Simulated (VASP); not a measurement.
All values below come from PBE GGA, VASP's PBE PAW potentials (set 64) (plane waves; VASP 6.6.1).

VASP ran on this input.

### INCAR
```
! general
SYSTEM =PbI2
PREC   =Accurate
ENCUT  =400   ! plane-wave cut-off (eV)
LREAL  =.FALSE.   ! projection in real space or not
LASPH  =.TRUE.   ! aspherical one-centre terms

! electronic loop
EDIFF  =1E-8
NELM   =100
ALGO   =Normal   ! blocked Davidson
LMAXMIX=4   ! l cut-off of mixed one-centre charges

! smearing
ISMEAR =0
SIGMA  =0.05   ! width (eV)

! functional
GGA    =PE

! ions
IBRION =1   ! quasi-Newton
NSW    =30   ! most ionic steps
ISIF   =2   ! forces and stress, cell fixed
EDIFFG =-0.001

! output
LWAVE  =.FALSE.
LCHARG =.FALSE.
```

**KPOINTS**
```
Automatic mesh
0
Gamma
5 5 3
0 0 0
```

File POSCAR:
```
PbI2
1
    2.3392206601    -4.0516492040     0.0000000000
    2.3392206601     4.0516492040     0.0000000000
    0.0000000000     0.0000000000     7.6708364337
Pb I
1 2
Direct
  0.0000000000   0.0000000000   0.0000000000
  0.3333330000   0.6666670000   0.2424428455
  0.6666670000   0.3333330000   0.7575571545
```

POTCAR, in this order: Pb_d I (PBE.64 set). Program: vasp_std.

Without a dispersion term in the relaxation, distances and binding between the weakly bound layers, chains or molecules are unreliable, and so is what depends on them.

Task: Predict the energy per atom (σ→0).

Result: 
```yaml
energy per atom (σ→0): -2.873 eV/atom
```

File OSZICAR:
```
...
DAV:   1    -0.861934905929E+01    0.24514E-04   -0.17537E-02   436   0.530E-01    0.471E-02
DAV:   2    -0.861941133924E+01   -0.62280E-04   -0.69903E-04   444   0.142E-01    0.143E-02
DAV:   3    -0.861941083368E+01    0.50555E-06   -0.15935E-05   520   0.298E-02    0.117E-02
DAV:   4    -0.861941071020E+01    0.12348E-06   -0.18296E-06   476   0.749E-03    0.554E-03
DAV:   5    -0.861941104095E+01   -0.33075E-06   -0.55043E-07   478   0.395E-03    0.110E-03
DAV:   6    -0.861941115833E+01   -0.11737E-06   -0.57935E-08   450   0.145E-03    0.113E-03
DAV:   7    -0.861941116545E+01   -0.71277E-08   -0.29895E-09   228   0.392E-04
   3 F= -.86194112E+01 E0= -.86194112E+01  d E =-.375921E-04
```

The compound is PbI2 in the 1T layered structure. This run relaxes the ions in a fixed cell. Symmetry was kept, so distortions that lower it aren't found. The start is the result of an earlier pass.
